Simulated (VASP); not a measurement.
Consider the following.

```yaml
crystal:
  lattice:
    - [0.00000, 1.87297, 1.87297]
    - [1.87297, 0.00000, 1.87297]
    - [1.87297, 1.87297, 0.00000]
  atoms:
    - { symbol: Ru, position: [0.00000, 0.00000, 0.00000] }
```

Level of theory: LDA (Ceperley-Alder, Perdew-Zunger) with spin-orbit coupling, VASP's LDA PAW potentials (set 64) (plane waves; VASP). Settings: 400 eV cut-off, 15×15×15 Γ-centred mesh, Gaussian smearing of 0.050 eV, potentials Ru_pv.

Problem. Give the energies of bands 7 to 18 at the high-symmetry points, in eV from the Fermi level.

Solution. 
```tsv
band	Γ	X	U	L	W
7	-8.10	-6.68	-5.72	-6.32	-5.13
8	-8.10	-6.68	-5.72	-6.32	-5.13
9	-2.77	-6.19	-4.74	-2.94	-3.58
10	-2.77	-6.19	-4.74	-2.94	-3.58
11	-2.77	1.83	-1.51	-2.71	-3.58
12	-2.77	1.83	-1.51	-2.71	-3.58
13	-2.56	2.35	0.21	1.11	-0.49
14	-2.56	2.35	0.21	1.11	-0.49
15	-0.08	2.57	1.64	1.82	2.45
16	-0.08	2.57	1.64	1.82	2.45
17	-0.08	3.80	9.25	1.97	10.11
18	-0.08	3.80	9.25	1.97	10.11
```

It has no gap at this level: it comes out as a metal or semimetal.

The structure comes from a computed database's Ru entry (Fm-3m); how it stands against other phases isn't given here. It was relaxed first.
